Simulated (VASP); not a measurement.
```xyz
10
Lattice="2.5194 0.0000 0.0000 -1.2597 2.1818 0.0000 0.0000 0.0000 25.2681" Properties=species:S:1:pos:R:3 pbc="T T T"
C      0.0000     0.0000     8.7771
C      0.0000     1.4546     8.2628
C      1.2597     0.7273    10.8341
C      0.0000     0.0000    10.3199
C      0.0000     1.4546    12.8912
C      1.2597     0.7273    12.3769
C      0.0000     0.0000    14.9482
C      0.0000     1.4546    14.4339
C      1.2597     0.7273    17.0052
C      0.0000     0.0000    16.4910
```

Level of theory: r2SCAN meta-GGA, VASP's PBE PAW potentials (set 64) (plane waves; VASP). Numerical set-up: PREC = Normal, EDIFF = 1E-5, 450 eV cut-off, 12×12×1 Γ-centred mesh, first-order Methfessel-Paxton smearing of 0.10 eV, potentials C.

Question: The ions are relaxed. Which structure does the run end with?

Answer: 
```xyz
10
Lattice="2.5194 0.0000 0.0000 -1.2597 2.1818 0.0000 0.0000 0.0000 25.2681" Properties=species:S:1:pos:R:3 pbc="T T T"
C      0.0000     0.0000     8.6436
C      0.0000     1.4546     8.3777
C      1.2597     0.7273    10.8186
C      0.0000     0.0000    10.3370
C      0.0000     1.4546    12.8878
C      1.2597     0.7273    12.3802
C      0.0000     0.0000    14.9311
C      0.0000     1.4546    14.4495
C      1.2597     0.7273    16.8904
C      0.0000     0.0000    16.6245
```

Question: How much energy does the relaxation gain?

Answer: The energy (σ→0) changes by -108.7 meV/atom, in 10 ionic steps.

The cell is a thin slab with vacuum, built from C (diamond): bare (111) face, run without spin polarisation and with the cell held fixed. The 1×1 cell rules out the 2×1 reconstruction (Pandey chains) of the real clean surface, so this is the relaxation of the unreconstructed face only.
